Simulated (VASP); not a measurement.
# LaP (F-43m) in VASP: a series of runs

LaP is run at these levels: r2SCAN; tasks: single point, relaxation of cell and atoms.

Everything below comes from runs of VASP 6.6.1. Logs are shortened: lines on timing, memory, paths and dates and some standing lists are left out, and cuts for length are marked.

## Step 1: The cell of the first run

The structure is cubic, space group F-43m (No. 216). Conventional cell: a = 6.074 Å, b = 6.074 Å, c = 6.074 Å, α = 90.00°, β = 90.00°, γ = 90.00°. Within 3.5 Å of La (site symmetry -43m) lie 4 P at 2.63 Å. P (site symmetry -43m) has 4 La at 2.63 Å within 3.5 Å.

## Step 2: Single point, r2SCAN

File POSCAR:

```
LaP
1.0
    0.0000000000      3.0370474058      3.0370474058
    3.0370474058      0.0000000000      3.0370474058
    3.0370474058      3.0370474058      0.0000000000
La P
1 1
Direct
    0.0000000000      0.0000000000      0.0000000000
    0.2500000000      0.2500000000      0.2500000000
```

File INCAR.step1:

```
SYSTEM = LaP
PREC = Accurate
ENCUT = 550
ISMEAR = -1
SIGMA = 0.05
LREAL = .FALSE.
LASPH = .TRUE.
NELM = 200
NBANDS = 15
GGA = PE
ALGO = Normal
EDIFF = 1E-5
LWAVE = .TRUE.
LCHARG = .FALSE.
GGA_COMPAT = .FALSE.
LMAXMIX = 6
```

File INCAR.step2:

```
SYSTEM = LaP
PREC = Accurate
ENCUT = 550
EDIFF = 1E-6
ISMEAR = -1
SIGMA = 0.05
LREAL = .FALSE.
LASPH = .TRUE.
NELM = 200
ALGO = Normal
ISIF = 2
LWAVE = .FALSE.
LCHARG = .FALSE.
METAGGA = R2SCAN
LMIXTAU = .TRUE.
NBANDS = 15
ISTART = 1
GGA_COMPAT = .FALSE.
LMAXMIX = 6
```

File KPOINTS:

```
regular mesh
0
G
  6 6 6
  0 0 0
```

Potentials or basis: VASP PAW PBE potentials, release 64 (La, P).

The run is started by

```bash
$ cat potpaw_PBE.64/La/POTCAR potpaw_PBE.64/P/POTCAR > POTCAR
$ cp INCAR.step1 INCAR
$ mpirun -np 1 vasp_std > vasp.out
$ cp INCAR.step2 INCAR
$ mpirun -np 1 vasp_std > vasp.out
```

OUTCAR:

```text
SYSTEM = LaP
   PREC = Accurate
   ENCUT = 550
   EDIFF = 1E-6
   ISMEAR = -1
   LREAL = .FALSE.
   LASPH = .TRUE.
   NELM = 200
   ISIF = 2
   METAGGA = R2SCAN
   ISTART = 1

 ion  position               nearest neighbor table
   1  0.000  0.000  0.000-   2 2.63   2 2.63   2 2.63   2 2.63
   2  0.250  0.250  0.250-   1 2.63   1 2.63   1 2.63   1 2.63

  LATTYP: Found a face centered cubic cell.
 ALAT       =     6.0740948116

  Lattice vectors:

 A1 = (   0.0000000000,   3.0370474058,   3.0370474058)
 A2 = (   3.0370474058,   0.0000000000,   3.0370474058)
 A3 = (   3.0370474058,   3.0370474058,   0.0000000000)

Analysis of symmetry for initial positions (statically):
=====================================================================
 Subroutine PRICEL returns:
 Original cell was already a primitive cell.

 Routine SETGRP: Setting up the symmetry group for a
 face centered cubic supercell.

 Subroutine GETGRP returns: Found 24 space group operations
 (whereof 24 operations were pure point group operations)
 out of a pool of 48 trial point group operations.

The static configuration has the point symmetry T_d .

Analysis of symmetry for dynamics (positions and initial velocities):
=====================================================================
 Subroutine PRICEL returns:
 Original cell was already a primitive cell.

 Routine SETGRP: Setting up the symmetry group for a
 face centered cubic supercell.

 Subroutine GETGRP returns: Found 24 space group operations
 (whereof 24 operations were pure point group operations)
 out of a pool of 48 trial point group operations.

The dynamic configuration has the point symmetry T_d .

 Subroutine INISYM returns: Found 24 space group operations
 (whereof 24 operations are pure point group operations),
 and found     1 'primitive' translations

----------------------------------------------------------------------------------------

                                     Primitive cell

  volume of cell :      56.0254

  direct lattice vectors                    reciprocal lattice vectors
     0.000000000  3.037047406  3.037047406    -0.164633584  0.164633584  0.164633584
     3.037047406  0.000000000  3.037047406     0.164633584 -0.164633584  0.164633584
     3.037047406  3.037047406  0.000000000     0.164633584  0.164633584 -0.164633584

  length of vectors
     4.295033631  4.295033631  4.295033631     0.285153733  0.285153733  0.285153733

  position of ions in fractional coordinates (direct lattice)
     0.000000000  0.000000000  0.000000000
[... 79 lines left out ...]
   PSTRESS=    0.0 pullay stress
   NELECT =      16.0000    total number of electrons
   NUPDOWN=      -1.0000    fix difference up-down
   EMIN   =  10.00;   EMAX   =-10.00  energy-range for DOS
   EFERMI =   0.00;   METHOD = LEGACY
   ISMEAR =    -1;   SIGMA  =   0.05  broadening in eV -4-tet -1-fermi 0-gaus
   EFERMI_NEDOS =   21; number of points for ismear=-14 and -15
   IALGO  =     38    algorithm
   IMIX   =      4    mixing-type and parameters
     AMIX     =   0.40;   BMIX     =  1.00
     AMIX_MAG =   1.60;   BMIX_MAG =  1.00
  volume/ion in A,a.u.               =      28.01       189.04
  Fermi-wavevector in a.u.,A,eV,Ry     =   1.078086  2.037286 15.813625  1.162269
  Thomas-Fermi vector in A             =   2.214015
   LORBIT       =      0    0 simple, 1 ext, 2 COOP (PROOUT), +10 PAW based schemes
   METAGGA = R2SCAN    functional components
   LHFCALC =     F    Hartree Fock is set to
   AEXX    =    0.0000 exact exchange contribution
   IVDW    =     0    specifies the selected vdW correction
   LEPSILON=     F    determine dielectric tensor
   LRPA    =     F    only Hartree local field effects (RPA)
 non-spin polarized calculation
  energy-cutoff  :      550.00
  volume of cell :       56.03
 maximum number of plane-waves:      1676
 NGX is ok and might be reduce to    36
   NGX = 17   NGY = 17   NGZ = 17

 number of electron      16.0000001 magnetization

 Free energy of the ion-electron system (eV)
  ---------------------------------------------------
  ext. energy  EPLUGINS =         0.00000000
  ---------------------------------------------------
  free energy    TOTEN  =       -40.53283364 eV

  energy without entropy =      -40.53283354  energy(sigma->0) =      -40.53283359

 E-fermi :   6.7276     XC(G=0):  -9.7833

 val. band max:        6.0370687042   @ k =   0.5000   0.5000   0.0000
 cond. band min:       7.4363793811   @ k =   0.3333   0.3333   0.0000
 fundamental gap:      1.3993106769
 Fermi energy:         6.7276044142

 k-point     1 :       0.0000    0.0000    0.0000
  band No.  band energies     occupation
      1     -26.3291      2.00000
      2      -9.6319      2.00000
      3      -9.6319      2.00000
      4      -9.6319      2.00000
      5      -3.4149      2.00000
      6       3.9006      2.00000
      7       3.9006      2.00000
      8       3.9006      2.00000
      9       8.2211      0.00000
     10       9.4057      0.00000
     11       9.4057      0.00000
     12       9.9334      0.00000
     13       9.9334      0.00000
     14       9.9334      0.00000
[... 257 lines left out ...]
      2     -10.5134      2.00000
      3      -9.9884      2.00000
      4      -9.9050      2.00000
      5      -1.9194      2.00000
      6       3.7408      2.00000
      7       5.2089      2.00000
      8       5.9312      2.00000
      9       7.5542      0.00000
     10       9.0652      0.00000
     11       9.6873      0.00000
     12       9.9077      0.00000
     13      10.1069      0.00000
     14      10.3685      0.00000
     15      10.5103      0.00000

------------------------ aborting loop because EDIFF is reached ----------------------------------------

  FORCE on cell =-STRESS in cart. coord.  units (eV):
  Direction    XX          YY          ZZ          XY          YZ          ZX
  --------------------------------------------------------------------------------------
  -------------------------------------------------------------------------------------
  Total        6.9086324      6.9086324      6.9086324     -0.0000000     -0.0000000      0.0000000
  in kB      197.5686154    197.5686154    197.5686154     -0.0000000     -0.0000000      0.0000000
  external PRESSURE =     197.5686154 kB  Pullay stress =       0.0000000 kB

 VOLUME and BASIS-vectors are now :
 -----------------------------------------------------------------------------
  energy-cutoff  :      550.00
  volume of cell :       56.03
      direct lattice vectors                 reciprocal lattice vectors
     0.000000000  3.037047406  3.037047406    -0.164633584  0.164633584  0.164633584
     3.037047406  0.000000000  3.037047406     0.164633584 -0.164633584  0.164633584
     3.037047406  3.037047406  0.000000000     0.164633584  0.164633584 -0.164633584

 POSITION                                       TOTAL-FORCE (eV/Angst)
 -----------------------------------------------------------------------------------
      0.00000      0.00000      0.00000         0.000000      0.000000      0.000000
      1.51852      1.51852      1.51852        -0.000000     -0.000000     -0.000000
 -----------------------------------------------------------------------------------
    total drift:                               -0.000000     -0.000000     -0.000000

  FREE ENERGIE OF THE ION-ELECTRON SYSTEM (eV)
  ---------------------------------------------------
  free  energy   TOTEN  =       -40.5328336439 eV

  energy  without entropy=      -40.5328335351  energy(sigma->0) =      -40.53283359
```

Run time: 41 s. Hardware: 1 thread of Intel Xeon 6975P-C (Granite Rapids), shared host; peak memory 0.22 GiB.

What came out:

- Free energy: -40.5328 eV
- Pressure: 19.8 GPa
- Band gap on the k mesh: 1.40 eV (least direct gap 1.62 eV)

Levels at points of the mesh, in eV from the valence-band top:
```csv
k point,band 5,band 6,band 7,band 8,band 9,band 10,band 11,band 12
"(0.00, 0.00, 0.00)",-9.45,-2.14,-2.14,-2.14,2.18,3.37,3.37,3.90
"(0.50, 0.00, 0.00)",-8.42,-1.53,-1.53,-1.21,3.01,3.44,3.44,3.46
"(0.50, 0.50, 0.00)",-8.02,-2.89,0.00,0.00,1.66,3.30,3.75,3.87
```

Caveat: the cell stands under pressure; the PAW data sets were made with another functional, which shifts forces and pressure a little; spin-orbit coupling is left out, which moves the levels of the heavy elements.

## Step 3: Single point, r2SCAN

This run uses another cell than the first one, of 31.16 Å³/atom.

File POSCAR:

```
LaP
1.0
    0.0000000000      3.1466794588      3.1466794588
    3.1466794588      0.0000000000      3.1466794588
    3.1466794588      3.1466794588      0.0000000000
La P
1 1
Direct
    0.0000000000      0.0000000000      0.0000000000
    0.2500000000      0.2500000000      0.2500000000
```

File INCAR.step1:

```
PREC     = Accurate       # precision mode
ENCUT    = 550            # plane-wave cutoff, eV
ISMEAR   = -1             # smearing method
SIGMA    = 0.05           # smearing width, eV
LREAL    = F              # projectors in reciprocal space
LASPH    = T              # aspherical terms in the spheres
NELM     = 200            # most SCF steps
NBANDS   = 15             # bands
GGA      = PE             # functional
ALGO     = Normal         # electronic algorithm
EDIFF    = 1E-5           # SCF threshold, eV
LWAVE    = T              # write WAVECAR
LCHARG   = F              # write CHGCAR
GGA_COMPAT= F            
LMAXMIX  = 6              # l up to which the mixer works
```

File INCAR.step2:

```
PREC     = Accurate       # precision mode
ENCUT    = 550            # plane-wave cutoff, eV
EDIFF    = 1E-6           # SCF threshold, eV
ISMEAR   = -1             # smearing method
SIGMA    = 0.05           # smearing width, eV
LREAL    = F              # projectors in reciprocal space
LASPH    = T              # aspherical terms in the spheres
NELM     = 200            # most SCF steps
ALGO     = Normal         # electronic algorithm
ISIF     = 2              # what is computed and relaxed
LWAVE    = F              # write WAVECAR
LCHARG   = F              # write CHGCAR
METAGGA  = R2SCAN         # meta-GGA
LMIXTAU  = T            
NBANDS   = 15             # bands
ISTART   = 1            
GGA_COMPAT= F            
LMAXMIX  = 6              # l up to which the mixer works
```

File KPOINTS:

```
Automatic mesh
0
Gamma
  6 6 6
```

Potentials or basis: VASP PAW PBE potentials, release 64 (La, P).

The run is started by

```bash
$ cat potpaw_PBE.64/La/POTCAR potpaw_PBE.64/P/POTCAR > POTCAR
$ cp INCAR.step1 INCAR
$ mpirun -np 1 vasp_std > vasp.out
$ cp INCAR.step2 INCAR
$ mpirun -np 1 vasp_std > vasp.out
```

Wall time 63 s (1 thread of Intel Xeon 6975P-C (Granite Rapids), shared host); peak memory 0.23 GiB.

Results (log left out):

* Free energy: -41.1029 eV
* Pressure: 9.9 GPa
* Band gap on the k mesh: 1.63 eV (least direct gap 1.66 eV)

Levels at points of the mesh, in eV from the valence-band top:
| k point | band 6 | band 7 | band 8 | band 9 | band 10 | band 11 |
| --- | --- | --- | --- | --- | --- | --- |
| (0.00, 0.00, 0.00) | -1.73 | -1.73 | -1.73 | 2.23 | 3.45 | 3.45 |
| (0.50, 0.00, 0.00) | -1.20 | -1.20 | -1.18 | 3.02 | 3.41 | 3.41 |
| (0.50, 0.50, 0.00) | -2.43 | 0.00 | 0.00 | 1.76 | 3.25 | 3.64 |

Caveat: the cell stands under pressure; the PAW data sets were made with another functional, which shifts forces and pressure a little; spin-orbit coupling is left out, which moves the levels of the heavy elements. A k mesh can miss the band edges.

(Part 1 of 2 ends here.)
